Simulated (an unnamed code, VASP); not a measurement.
# Cross-check of Si27C26 (V_C) between VASP and the unnamed code

One calculation is typed for both programs; each brings its own data sets. How far apart do they land? Of the first pair: The structure shown is the start of the unnamed-code relaxation below; VASP solves that cell, so the two are compared at the walk's first step.

Calculated with the unnamed code; plane waves, with VASP 6.6.1 beside it; r2SCAN.

### Step 1. Set-up

The cell holds 53 atoms: 27 Si and 26 C. Cell: a = 9.242 Å, b = 9.242 Å, c = 9.242 Å, α = 60.0°, β = 60.0°, γ = 60.0°. It derives from SiC (SiC (F-43m)). Nearest the centre at fractional (0.417, 0.417, 0.417): Si14 at 1.86 Å, Si17 at 1.89 Å, Si15 at 1.90 Å, Si23 at 1.92 Å, C41 at 3.03 Å, C32 at 3.04 Å, C46 at 3.05 Å, C49 at 3.05 Å. The cell carries charge −2.

### Step 2. The unnamed code: relaxation, r2SCAN

The unnamed code runs on its default PAW (the set named soft_2) files.

The two programs are compared at the cell with which this relaxation starts, whose forces are those of its first step.

input.yaml

```yaml
crystal:
  lattice:
    - [0.0, 6.53484224, 6.53484224]
    - [6.53484224, 0.0, 6.53484224]
    - [6.53484224, 6.53484224, 0.0]
  atoms:
    - { symbol: Si, position: [0.0, 0.0, 0.0] }
    - { symbol: C, position: [0.08333333, 0.08333333, 0.08333333] }
    - { symbol: Si, position: [0.0, 0.0, 0.33333333] }
    - { symbol: C, position: [0.08333333, 0.08333333, 0.41666667] }
    - { symbol: Si, position: [0.0, 0.0, 0.66666667] }
    - { symbol: C, position: [0.08333333, 0.08333333, 0.75] }
    - { symbol: Si, position: [0.0, 0.33333333, 0.0] }
    - { symbol: C, position: [0.08333333, 0.41666667, 0.08333333] }
    - { symbol: Si, position: [0.0, 0.33333333, 0.33333333] }
    - { symbol: C, position: [0.08333333, 0.41666667, 0.41666667] }
    - { symbol: Si, position: [0.0, 0.33333333, 0.66666667] }
    - { symbol: C, position: [0.08333333, 0.41666667, 0.75] }
    - { symbol: Si, position: [0.0, 0.66666667, 0.0] }
    - { symbol: C, position: [0.08333333, 0.75, 0.08333333] }
    - { symbol: Si, position: [0.0, 0.66666667, 0.33333333] }
    - { symbol: C, position: [0.08333333, 0.75, 0.41666667] }
    - { symbol: Si, position: [0.0, 0.66666667, 0.66666667] }
    - { symbol: C, position: [0.08333333, 0.75, 0.75] }
    - { symbol: Si, position: [0.33333333, 0.0, 0.0] }
    - { symbol: C, position: [0.41666667, 0.08333333, 0.08333333] }
    - { symbol: Si, position: [0.33333333, 0.0, 0.33333333] }
    - { symbol: C, position: [0.41666667, 0.08333333, 0.41666667] }
    - { symbol: Si, position: [0.33333333, 0.0, 0.66666667] }
    - { symbol: C, position: [0.41666667, 0.08333333, 0.75] }
    - { symbol: Si, position: [0.33333333, 0.33333333, 0.0] }
    - { symbol: C, position: [0.41666667, 0.41666667, 0.08333333] }
    - { symbol: Si, position: [0.33333333, 0.33333333, 0.33333333] }
    - { symbol: Si, position: [0.33333333, 0.33333333, 0.66666667] }
    - { symbol: C, position: [0.41666667, 0.41666667, 0.75] }
    - { symbol: Si, position: [0.33333333, 0.66666667, 0.0] }
    - { symbol: C, position: [0.41666667, 0.75, 0.08333333] }
    - { symbol: Si, position: [0.33333333, 0.66666667, 0.33333333] }
    - { symbol: C, position: [0.41666667, 0.75, 0.41666667] }
    - { symbol: Si, position: [0.33333333, 0.66666667, 0.66666667] }
    - { symbol: C, position: [0.41666667, 0.75, 0.75] }
    - { symbol: Si, position: [0.66666667, 0.0, 0.0] }
    - { symbol: C, position: [0.75, 0.08333333, 0.08333333] }
    - { symbol: Si, position: [0.66666667, 0.0, 0.33333333] }
    - { symbol: C, position: [0.75, 0.08333333, 0.41666667] }
    - { symbol: Si, position: [0.66666667, 0.0, 0.66666667] }
    - { symbol: C, position: [0.75, 0.08333333, 0.75] }
    - { symbol: Si, position: [0.66666667, 0.33333333, 0.0] }
    - { symbol: C, position: [0.75, 0.41666667, 0.08333333] }
    - { symbol: Si, position: [0.66666667, 0.33333333, 0.33333333] }
    - { symbol: C, position: [0.75, 0.41666667, 0.41666667] }
    - { symbol: Si, position: [0.66666667, 0.33333333, 0.66666667] }
    - { symbol: C, position: [0.75, 0.41666667, 0.75] }
    - { symbol: Si, position: [0.66666667, 0.66666667, 0.0] }
    - { symbol: C, position: [0.75, 0.75, 0.08333333] }
    - { symbol: Si, position: [0.66666667, 0.66666667, 0.33333333] }
    - { symbol: C, position: [0.75, 0.75, 0.41666667] }
    - { symbol: Si, position: [0.66666667, 0.66666667, 0.66666667] }
    - { symbol: C, position: [0.75, 0.75, 0.75] }
  host:
    repeats: [3, 3, 3]
    atoms:
      - { symbol: Si, position: [0.0, 0.0, 0.0] }
      - { symbol: C, position: [0.25, 0.25, 0.25] }
total_charge: -2
basis:
  ecutwfc: 500
  xc_grid: 2
hamiltonian:
  xc: r2scan
kpoints:
  mp_grid: { grid: [2, 2, 2], shift: [0.5, 0.5, 0.5] }
magnetization:
  spin_polarized: true
  initial_magnetization: 2
  spin_locking: { lock_magnetization: hard }
scf:
  occupations: { method: fixed }
  max_iter: 100
output:
  forces: true
  charged_corrections:
    epsilon: 7.01
    static_epsilon: 10.34
    defect_position: [0.416667, 0.416667, 0.416667]
relax:
  f_tol: 0.02
  max_steps: 80
  random_displacement: { amplitude: 0.05, seed: 211 }
checkpoint:
  write: "../qm2_M2.relax.run"
  compress: false
  write_wavefunctions: true
  write_every: 100000
```

On the command line:

```
$ dft run input.yaml --threads 4 --pin off --max-ram 7536MiB --backend cpu --events-out ev --progress --plain --runs-dir out
```

Numbers of over 12 decimals in the logs are rounded to 6 here.

What it wrote:

```text
Warning: This run holds its total moment fixed (magnetization.spin_locking.lock_magnetization: hard) and mixes its density by anderson or broyden (scf.mixing.algorithm, typed or taken by auto). Slabs with a fixed moment have converged under broyden above another state at the same moment, at the default mixing steps and at smaller ones, and under scf.lower_state_search: standard, light or off a state that such a mixer [...]
Engine: dft, aarch64-unknown-linux-gnu
Pseudopotentials: kind: paw
Pseudopotential: Si, paw, valence charge 4, recommended cutoff 500 eV (meta_gga), Si.paw
Pseudopotential: C, paw, valence charge 4, recommended cutoff 500 eV (meta_gga), C.paw
Functional definition: r2SCAN
  parameter k0 = 0.174
  parameter k1 = 0.065
  parameter a1 = 4.9479
  exchange = r2scan_x(k0 = k0, k1 = k1, a1 = a1)
  correlation = r2scan_c
Crystal: 53 atoms, lattice volume = 558.130 Å³
Basis set: ecut = 500 eV, 14163 PW (Γ), exchange–correlation on 144×144×144 points (8 copies of the dense FFT grid, shifted against one another)
Bands: 161, of which v1, the nominal top of the filled ones, is band 107 counted from 1 (106 counted from 0)
Symmetry: 1 space group operations
k-points: 4 of 8 (time reversal used)
Non-local potential: Si, projectors of the file, l = 0: 2, l = 1: 2, l = 2: 2
Non-local potential: C, projectors of the file, l = 0: 2, l = 1: 2, l = 2: 1
PAW form: soft (Blöchl's): semilocal exchange-correlation on the pseudo side does not see the compensation charge
PAW frozen core: Si, regenerated for the run's functional (the file was generated under x = pbe(κ = 0.804, μ = 0.219515), c = pbe(β = 0.066725))
PAW frozen core: C, regenerated for the run's functional (the file was generated under x = pbe(κ = 0.804, μ = 0.219515), c = pbe(β = 0.066725))
PAW one-centre angular grid: Si, 302 points (default); XC on 160 Gauss nodes
PAW one-centre angular grid: C, 302 points (default); XC on 239 of its mesh's 2573 points in the sphere
Initial density: superposition of atomic densities (chi_scale 0.1, normalization cell)
Starting moments: Σ|m| = 2 μB on 53 of 53 sites
Initial wavefunctions: pseudopotential atomic-orbital guess
Functional: x = r2scan, c = r2scan; τ floored in thin density (d = 2e-4 eV/Å³)
SCF iter   1: F=—  HF=-23815.226006 eV  |F-HF|=—  |Δ(HF+E_count)|=         —  Δρ=6.98e-2 (↑6.79e-2 ↓6.98e-2)  dr2=1.32e2  dr2_τ=3.76e0  dr2_m=4.72e-2  M=2.000 μB ∫|m|=2.000 μB  β_m=1.20  ethr=3.10e-3  ⟨swp⟩=5.0  Hψ=4498  notcnv=0  defer=400
preconditioner: auto → Resta (q_TF=auto, 2.325 Å⁻¹)  ε∞=3.9  [insulator: Δε(μ)=0.146 eV  Ē_g=13.461 eV  n_scr=112 (ndim 8)  ℏωp=23.0 eV  f_vac=0.000  ε∞_Penn≈3.9]
spin=Collinear: Resta preconditioning applied to the charge; magnetization (m = ρ↑ − ρ↓) channel mixes plain (no charge-response kernel on spin).
SCF iter   2: F=—  HF=-23791.937308 eV  |F-HF|=—  |Δ(HF+E_count)|=    2.33e1  Δρ=4.01e-2 (↑4.01e-2 ↓3.99e-2)  dr2=4.30e1  dr2_τ=2.91e-1  dr2_m=8.82e-3  M=2.000 μB ∫|m|=2.070 μB  β_m=1.20  ethr=3.10e-3  ⟨swp⟩=3.0  Hψ=2277  notcnv=0  defer=408  κ⁻¹=1.0e0(r=1)
SCF iter   3: F=—  HF=-23783.985955 eV  |F-HF|=—  |Δ(HF+E_count)|=    7.95e0  Δρ=1.53e-2 (↑1.53e-2 ↓1.53e-2)  dr2=3.87e0  dr2_τ=1.49e-2  dr2_m=7.25e-4  M=2.000 μB ∫|m|=2.358 μB  β_m=1.20  ethr=3.10e-3  ⟨swp⟩=3.0  Hψ=2056  notcnv=0  defer=409  κ⁻¹=7.6e-2(r=2)
SCF iter   4: F=—  HF=-23784.301033 eV  |F-HF|=—  |Δ(HF+E_count)|=   3.15e-1  Δρ=1.01e-2 (↑1.01e-2 ↓1.01e-2)  dr2=1.33e0  dr2_τ=7.18e-3  dr2_m=2.73e-4  M=2.000 μB ∫|m|=2.480 μB  β_m=1.20  ethr=1.81e-3  ⟨swp⟩=3.0  Hψ=2063  notcnv=0  defer=415  κ⁻¹=3.8e-3(r=3)
SCF iter   5: F=—  HF=-23784.551427 eV  |F-HF|=—  |Δ(HF+E_count)|=   2.50e-1  Δρ=1.30e-3 (↑1.30e-3 ↓1.17e-3)  dr2=6.43e-2  dr2_τ=2.84e-4  dr2_m=4.01e-4  M=2.000 μB ∫|m|=2.522 μB  β_m=1.20  ethr=6.21e-4  ⟨swp⟩=3.4  Hψ=1796  notcnv=0  defer=409  κ⁻¹=6.6e-5(r=4)
SCF iter   6: F=—  HF=-23784.547874 eV  |F-HF|=—  |Δ(HF+E_count)|=   3.55e-3  Δρ=8.24e-4 (↑8.24e-4 ↓8.07e-4)  dr2=1.18e-2  dr2_τ=1.41e-4  dr2_m=1.28e-4  M=2.000 μB ∫|m|=2.494 μB  β_m=1.20  ethr=3.01e-5  ⟨swp⟩=3.0  Hψ=1800  notcnv=0  defer=416  κ⁻¹=6.0e-5(r=5)
SCF iter   7: F=—  HF=-23784.551706 eV  |F-HF|=—  |Δ(HF+E_count)|=   3.83e-3  Δρ=4.36e-4 (↑4.36e-4 ↓4.23e-4)  dr2=3.16e-3  dr2_τ=1.90e-5  dr2_m=3.33e-5  M=2.000 μB ∫|m|=2.502 μB  β_m=1.20  ethr=5.54e-6  ⟨swp⟩=3.0  Hψ=1746  notcnv=0  defer=416  κ⁻¹=9.0e-6(r=6)
[...]
k-point 2 ↑: bands = [... 103 lower, 8.6214, 8.8642, 10.3348, 10.9036, 11.1017, 11.4863, 12.6266, 12.7901, ... 50 higher]
  k-point 3 ↓: bands = [... 103 lower, 8.6633, 8.8906, 10.5557, 11.3605, 12.1267, 12.2013, 12.8804, 12.9303, ... 50 higher]
--- Relaxed structure (13 steps of the walk, 12 accepted, 0 SCFs on fresh bases) ---
  F+E_penalty+E_count = -23786.59534407 eV   max|allowed force component| = 1.176e-2 eV/Å
  atoms:
    - { symbol: Si, position: [0.000860435, 0.000217288, 0.00012403] }
    - { symbol: C, position: [0.083771, 0.083721, 0.083629] }
    - { symbol: Si, position: [-0.000107969, -8.382258575362499e-5, 0.334153] }
    - { symbol: C, position: [0.083598, 0.084049, 0.416661] }
    - { symbol: Si, position: [0.000105535, 0.000966208, 0.666421] }
    - { symbol: C, position: [0.084072, 0.083991, 0.749822] }
    - { symbol: Si, position: [-0.000114164, 0.334252, -0.000185451] }
    - { symbol: C, position: [0.083596, 0.416754, 0.083952] }
    - { symbol: Si, position: [-0.000402309, 0.334344, 0.334250] }
    - { symbol: C, position: [0.088463, 0.415893, 0.415797] }
    - { symbol: Si, position: [0.00228705, 0.335175, 0.664205] }
    - { symbol: C, position: [0.080258, 0.418314, 0.752139] }
    - { symbol: Si, position: [0.000103424, 0.666509, 0.000876205] }
    - { symbol: C, position: [0.084073, 0.749916, 0.083896] }
    - { symbol: Si, position: [0.00227408, 0.664303, 0.335082] }
    - { symbol: C, position: [0.080257, 0.752233, 0.418224] }
    - { symbol: Si, position: [-0.00135025, 0.667087, 0.667004] }
    - { symbol: C, position: [0.083078, 0.750609, 0.750511] }
    - { symbol: Si, position: [0.334109, -6.132679820752829e-5, -0.000158832] }
    - { symbol: C, position: [0.416579, 0.083870, 0.083781] }
    - { symbol: Si, position: [0.333940, 0.000298588, 0.334229] }
    - { symbol: C, position: [0.418548, 0.080875, 0.417067] }
    - { symbol: Si, position: [0.335248, 0.00190662, 0.665291] }
    - { symbol: C, position: [0.416016, 0.086371, 0.749257] }
    - { symbol: Si, position: [0.333932, 0.334315, 0.000211248] }
    - { symbol: C, position: [0.418546, 0.417152, 0.080791] }
    - { symbol: Si, position: [0.355698, 0.336111, 0.336046] }
    - { symbol: Si, position: [0.333942, 0.348120, 0.648520] }
    - { symbol: C, position: [0.416079, 0.417780, 0.751774] }
    - { symbol: Si, position: [0.335249, 0.665394, 0.00180779] }
    - { symbol: C, position: [0.416016, 0.749351, 0.086283] }
    - { symbol: Si, position: [0.333943, 0.648610, 0.348037] }
    - { symbol: C, position: [0.416080, 0.751868, 0.417684] }
    - { symbol: Si, position: [0.334496, 0.666785, 0.666683] }
    - { symbol: C, position: [0.416600, 0.751079, 0.750978] }
    - { symbol: Si, position: [0.666418, 0.000234072, 0.000146932] }
    - { symbol: C, position: [0.750598, 0.083316, 0.083226] }
    - { symbol: Si, position: [0.666994, -0.00162297, 0.334755] }
    - { symbol: C, position: [0.752531, 0.079524, 0.417051] }
    - { symbol: Si, position: [0.664999, 0.0017735, 0.665468] }
    - { symbol: C, position: [0.749732, 0.083870, 0.749797] }
    - { symbol: Si, position: [0.667004, 0.334844, -0.00171144] }
    - { symbol: C, position: [0.752543, 0.417140, 0.079429] }
    - { symbol: Si, position: [0.645782, 0.333008, 0.332919] }
    - { symbol: C, position: [0.747173, 0.415293, 0.415199] }
    - { symbol: Si, position: [0.665057, 0.335018, 0.664173] }
    - { symbol: C, position: [0.751286, 0.416391, 0.747654] }
    - { symbol: Si, position: [0.665006, 0.665556, 0.00168186] }
    - { symbol: C, position: [0.749733, 0.749895, 0.083773] }
    - { symbol: Si, position: [0.665052, 0.664272, 0.334918] }
    - { symbol: C, position: [0.751282, 0.747744, 0.416298] }
    - { symbol: Si, position: [0.666829, 0.666559, 0.666460] }
    - { symbol: C, position: [0.748257, 0.751148, 0.751060] }
```

It took 11 min on 4 threads of Arm Neoverse V1, shared host; peak memory 3.2 GiB.

### Step 3. VASP: single point, r2SCAN, start cell, pair 1

The same cell, functional and mesh now go to VASP, with its own data sets.

Lines of VASP's logs that name or quote its potential files are left out.

INCAR

```
SYSTEM = Si27C26
PREC = Accurate
ENCUT = 580
EDIFF = 1E-06
NELM = 200
ISMEAR = 0
SIGMA = 0.01
LREAL = Auto
ALGO = Normal
METAGGA = R2SCAN
LASPH = .TRUE.
NELECT = 214
NBANDS = 144
ISPIN = 2
MAGMOM = 0 0 0 0 0.01 0 0 0 0 0.01 0.01 0 0.01 0.07 0.07 0 0.07 0 0 0 0 0 0.07 0 0 0 0 -0 0 -0 0 0.04 0.03 -0 0.03 0 0 0.02 0.05 0.02 0.02 0.05 0.02 0 0 0.03 -0 0.03 0.04 0 -0 0 0
LORBIT = 11
LWAVE = .FALSE.
LCHARG = .FALSE.
ISIF = 2
ISYM = 0
NUPDOWN = 2
GGA_COMPAT = .FALSE.
LMIXTAU = .TRUE.
```

POSCAR

```
Si27C26
1.0
    0.0000000000      6.5348422423      6.5348422423
    6.5348422423      0.0000000000      6.5348422423
    6.5348422423      6.5348422423      0.0000000000
Si C
27 26
Direct
    0.9948558054      0.0022642475      0.9980632279
    0.0055048766      0.9992909546      0.3337845688
    0.9941065142      0.9993000596      0.6708530730
    0.9936697018      0.3344412029      0.0012686611
    0.9962978448      0.3293978523      0.3368503658
    0.0003097244      0.3361992407      0.6603253514
    0.0018766329      0.6600824228      0.0028960913
    0.9960982226      0.6698431787      0.3296360371
    0.0025992976      0.6712924103      0.6615898043
    0.3336100428      0.0006976450      0.0048749455
    0.3348719707      0.9987112925      0.3279890196
    0.3282278930      0.9985137361      0.6678959244
    0.3339615432      0.3269327584      0.0023761859
    0.3377018784      0.3296361902      0.3365728534
    0.3386182739      0.3287210189      0.6684647981
    0.3387794101      0.6613068594      0.0002325993
    0.3302514307      0.6665066789      0.3396320703
    0.3359980117      0.6603409600      0.6669599416
    0.6688098714      0.0038446223      0.0002650408
    0.6721943449      0.0009911486      0.3317706717
    0.6692971059      0.0044893203      0.6613572049
    0.6641074626      0.3335733931      0.9961973833
    0.6711575180      0.3350580502      0.3330613685
    0.6709333351      0.3351191075      0.6667090556
    0.6621471245      0.6636268848      0.0033890642
    0.6667822785      0.6618525497      0.3391693201
    0.6604079089      0.6707512343      0.6673526825
    0.0826919733      0.0853157550      0.0878252265
    0.0870046252      0.0869769275      0.4145957009
    0.0805037031      0.0896301668      0.7467050954
    0.0829296225      0.4139100685      0.0801287897
    0.0880120711      0.4143640963      0.4192552625
    0.0873907860      0.4197833549      0.7482338240
    0.0839434189      0.7541182813      0.0770941335
    0.0777091445      0.7535210212      0.4201983611
    0.0814373906      0.7562391435      0.7460133419
    0.4114455866      0.0855662584      0.0881312783
    0.4104174057      0.0833395788      0.4197579526
    0.4175682287      0.0799273312      0.7558885612
    0.4164956703      0.4137877243      0.0800847948
    0.4157007774      0.4166232174      0.7451615233
    0.4214937252      0.7525275772      0.0787050369
    0.4229343108      0.7476709948      0.4129541158
    0.4113421411      0.7482520341      0.7545672592
    0.7518800482      0.0831875476      0.0876373872
    0.7488940541      0.0886341978      0.4177645609
    0.7524254324      0.0780673016      0.7481881457
    0.7547629028      0.4193698024      0.0790178983
    0.7448165265      0.4221002432      0.4155120199
    0.7518765286      0.4201194762      0.7511364954
    0.7542664103      0.7485155446      0.0860816496
    0.7545092624      0.7467248357      0.4123945001
    0.7504950109      0.7509801030      0.7545656524
```

KPOINTS

```
Points of the shifted mesh
8
Reciprocal
 0.2500000000  0.2500000000  0.2500000000 1
 0.2500000000  0.2500000000  0.7500000000 1
 0.2500000000  0.7500000000  0.2500000000 1
 0.2500000000  0.7500000000  0.7500000000 1
 0.7500000000  0.2500000000  0.2500000000 1
 0.7500000000  0.2500000000  0.7500000000 1
 0.7500000000  0.7500000000  0.2500000000 1
 0.7500000000  0.7500000000  0.7500000000 1
```

PAW data sets: Si and C (PBE family, release 64).

On the command line:

```
$ export OMP_NUM_THREADS=3
$ mpirun -np 1 vasp_std
```

What it wrote:

```text
[banner, memory and clock lines left out]
running    1 mpi-ranks, on    1 nodes
[...]
Offloading initialized ...    1 GPUs detected
[...]
|                                                                             |
|               ----> ADVICE to this user running VASP <----                  |
|                                                                             |
|     You enforced a specific xc type in the INCAR file but a different       |
|     [... a line on the potential file left out ...]
|     I HOPE YOU KNOW WHAT YOU ARE DOING!                                     |
|                                                                             |

 LDA part: xc-table for (None), standard interpolation
 POSCAR, INCAR and KPOINTS ok, starting setup
[...]
entering main loop
       N       E                     dE             d eps       ncg     rms          rms(c)
DAV:   1     0.633265639202E+03    0.63327E+03   -0.10763E+05  4608   0.151E+03
DAV:   2    -0.483045556444E+03   -0.11163E+04   -0.10601E+04  5616   0.255E+02
DAV:   3    -0.563565103802E+03   -0.80520E+02   -0.79565E+02  5584   0.637E+01
DAV:   4    -0.565387046793E+03   -0.18219E+01   -0.18123E+01  5608   0.104E+01
DAV:   5    -0.565433443140E+03   -0.46396E-01   -0.46328E-01  5528   0.160E+00BRMIX: very serious problems
 the old and the new charge density differ
 old charge density:   212.00000 new  214.00000
    0.471E+01
DAV:   6    -0.483588012779E+03    0.81845E+02   -0.12792E+02  5312   0.223E+01    0.264E+01
DAV:   7    -0.484564714632E+03   -0.97670E+00   -0.17212E+01  5616   0.844E+00    0.120E+01
DAV:   8    -0.484840717145E+03   -0.27600E+00   -0.66242E-01  5240   0.220E+00    0.273E+00
DAV:   9    -0.484864105993E+03   -0.23389E-01   -0.91074E-02  5344   0.839E-01    0.810E-01
[...]
DAV:  14    -0.484869088253E+03   -0.11447E-04   -0.66293E-05  5424   0.205E-02    0.124E-02
DAV:  15    -0.484869090777E+03   -0.25240E-05   -0.14408E-05  5616   0.897E-03    0.775E-03
DAV:  16    -0.484869091224E+03   -0.44661E-06   -0.34248E-06  3848   0.393E-03
   1 F= -.48486909E+03 E0= -.48486873E+03  d E =-.717849E-03  mag=     2.0001
```

Hardware: 1 × NVIDIA H100 80GB HBM3 (shared with other runs) with 1 MPI rank × 3 threads of AMD EPYC 7R13 (Zen 3), shared host.

Parts of OUTCAR (step 3):

```text
  FREE ENERGIE OF THE ION-ELECTRON SYSTEM (eV)
  ---------------------------------------------------
  free  energy   TOTEN  =      -484.8690912237 eV

  energy  without entropy=     -484.8683733743  energy(sigma->0) =     -484.86873230

 magnetization (x)
# of ion       s       p       d       tot
------------------------------------------
    1        0.000   0.001   0.000   0.001
    2        0.001   0.003   0.000   0.004
    3        0.000   0.001   0.000   0.001
    4        0.004   0.006   0.000   0.010
    5        0.005   0.010   0.000   0.015
    6        0.001   0.001   0.000   0.002
    7        0.000   0.001   0.000   0.001
    8        0.001   0.001   0.000   0.002
    9        0.000   0.001   0.000   0.001
   10        0.003   0.007   0.000   0.011
   11        0.006   0.010   0.000   0.015
   12        0.001   0.000   0.000   0.001
   13        0.005   0.010   0.000   0.015
[...]
--------------------------------------------------
tot          0.247   0.604   0.000   0.850
```

SCAN-type functionals tend to overstate the moments of itinerant magnets.

(Part 1 of 2 ends here.)

[Lines on the potential files, build, host, timing and source positions are cut from VASP's logs without a mark.]

[Logs are printed without paths, hosts, clocks, repeated set-up lines and the standing remarks that a program may print on its own settings, such as how far it seeks lower states.]

[Hosts, paths, dates, database ids (printed as entryN), source tags and the programs' standing remarks are cut or masked in the printed files.]

[VASP runs that did not converge can be left out without a line of their own.]
